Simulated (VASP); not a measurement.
Level of theory: PBEsol GGA, VASP's PBE PAW potentials (set 64) (plane waves; VASP).

VASP input:

### INCAR
```
SYSTEM = MnO2
PREC = Accurate
ENCUT = 520
EDIFF = 1E-7
NELM = 100
ALGO = Normal
LREAL = .FALSE.
LASPH = .TRUE.
ISMEAR = 0
SIGMA = 0.05
GGA = PS
LMAXMIX = 4
ISPIN = 2
MAGMOM = 2.4 -2.4 -0.0 0.0 0.0 -0.0
LORBIT = 11
LWAVE = .FALSE.
LCHARG = .FALSE.
ICHARG = 11
```

POSCAR:
```
MnO2
1
    4.3731691822    -0.0000000000     0.0000000000
    0.0000000000     4.3731691822     0.0000000000
    0.0000000000     0.0000000000     2.8337283226
Mn O
2 4
Direct
  0.0000000000   0.0000000000   0.0000000000
  0.5000000000   0.5000000000   0.5000000000
  0.3034927809   0.3034927809   0.0000000000
  0.8034927809   0.1965072191   0.5000000000
  0.1965072191   0.8034927809   0.5000000000
  0.6965072191   0.6965072191   0.0000000000
```

File KPOINTS:
```
k-points along high-symmetry lines
8
Line-mode
Reciprocal
  0.000000   0.000000   0.000000 ! GAMMA
  0.500000   0.500000   0.000000 ! Y

  0.500000   0.500000   0.000000 ! Y
  0.500000   0.500000   0.000000 ! C_0

  0.500000  -0.500000   0.000000 ! SIGMA_0
  0.000000   0.000000   0.000000 ! GAMMA

  0.000000   0.000000   0.000000 ! GAMMA
  0.000000   0.000000   0.500000 ! Z

  0.000000   0.000000   0.500000 ! Z
  0.500000  -0.500000   0.500000 ! A_0

  0.500000   0.500000   0.500000 ! E_0
  0.500000   0.500000   0.500000 ! T

  0.500000   0.500000   0.500000 ! T
  0.500000   0.500000   0.000000 ! Y

  0.000000   0.000000   0.000000 ! GAMMA
  0.500000   0.000000   0.000000 ! S

  0.500000   0.000000   0.000000 ! S
  0.500000   0.000000   0.500000 ! R

  0.500000   0.000000   0.500000 ! R
  0.000000   0.000000   0.500000 ! Z

  0.000000   0.000000   0.500000 ! Z
  0.500000   0.500000   0.500000 ! T
```

POTCAR, in this order: Mn_pv O (PBE.64 set). Program: vasp_std. Read from the step before: CHGCAR.

Output of the run:

File OSZICAR:
```
       N       E                     dE             d eps       ncg     rms          rms(c)
DAV:   1     0.583616936151E+03    0.58362E+03   -0.29740E+04 10712   0.208E+03
DAV:   2     0.567056854884E+01   -0.57795E+03   -0.55233E+03 11728   0.571E+02
DAV:   3    -0.477494154854E+02   -0.53420E+02   -0.50798E+02 13042   0.169E+02
DAV:   4    -0.500428706838E+02   -0.22935E+01   -0.19152E+01 12162   0.304E+01
DAV:   5    -0.501030278801E+02   -0.60157E-01   -0.57495E-01 11636   0.465E+00
DAV:   6    -0.501049756828E+02   -0.19478E-02   -0.19478E-02 11460   0.722E-01
DAV:   7    -0.501050391672E+02   -0.63484E-04   -0.63484E-04 12920   0.128E-01
DAV:   8    -0.501050415047E+02   -0.23375E-05   -0.23374E-05 11542   0.218E-02
DAV:   9    -0.501050415551E+02   -0.50342E-07   -0.50083E-07  9442   0.436E-03
   1 F= -.50105042E+02 E0= -.50103947E+02  d E =-.218831E-02  mag=     0.0000
```

### OUTCAR
```



 magnetization (x)

# of ion       s       p       d       tot
------------------------------------------
    1        0.016   0.020   2.283   2.320
    2       -0.016  -0.020  -2.283  -2.320
    3       -0.001   0.013   0.000   0.012
    4        0.001  -0.013   0.000  -0.012
    5        0.001  -0.013   0.000  -0.012
    6       -0.001   0.013   0.000   0.012
--------------------------------------------------
tot          0.000   0.000   0.000   0.000
```
(Selected blocks of OUTCAR.)

### OUTCAR
```
 val. band max:        5.5300470481   @ k =   0.5000   0.5000   0.1429

 cond. band min:       5.5325645045   @ k =   0.0000   0.0000   0.1429



 spin component 1

 k-point     1 :       0.0000    0.0000    0.0000
  band No.  band energies     occupation
      1     -44.8134      1.00000
      2     -44.7196      1.00000
      3     -44.6546      1.00000
      4     -42.0829      1.00000
      5     -42.0613      1.00000
      6     -42.0300      1.00000
      7     -14.5304      1.00000
      8     -12.5496      1.00000
      9     -12.2073      1.00000
     10     -12.1026      1.00000
     11      -2.4774      1.00000
     12      -1.6120      1.00000
     13      -1.0520      1.00000
     14      -0.2896      1.00000
     15       0.2029      1.00000
     16       1.3836      1.00000
     17       1.4581      1.00000
     18       2.0361      1.00000
     19       3.3017      1.00000
     20       3.4075      1.00000
     21       3.8929      1.00000
     22       4.0273      1.00000
     23       4.3698      1.00000
     24       4.4242      1.00000
     25       5.1109      1.00000
     26       5.2613      1.00000
     27       5.8312      0.00000
     28       6.7574      0.00000
     29       7.5423      0.00000
     30       8.8191      0.00000

 k-point     2 :       0.0714    0.0714    0.0000
  band No.  band energies     occupation
      1     -44.8134      1.00000
      2     -44.7196      1.00000
      3     -44.6546      1.00000
      4     -42.0829      1.00000
      5     -42.0613      1.00000
      6     -42.0300      1.00000
      7     -14.4894      1.00000
      8     -12.5890      1.00000
      9     -12.2191      1.00000
     10     -12.1187      1.00000
     11      -2.4162      1.00000
     12      -1.5452      1.00000
     13      -0.9832      1.00000
     14      -0.2928      1.00000
     15       0.2304      1.00000
     16       1.2323      1.00000
     17       1.4799      1.00000
...
```

The density is held fixed in this step, so its total energy and stress have no physical meaning.

The compound is MnO2 in the rutile structure. It was relaxed first. The run has collinear antiferromagnetic order, a simplification of the real screw-type spiral.

The bands are metallic at this level: band 26 is filled at GAMMA and empty at Y. The "val. band max" and "cond. band min" lines give only the sampled levels next to the Fermi level, not the edges of a gap.
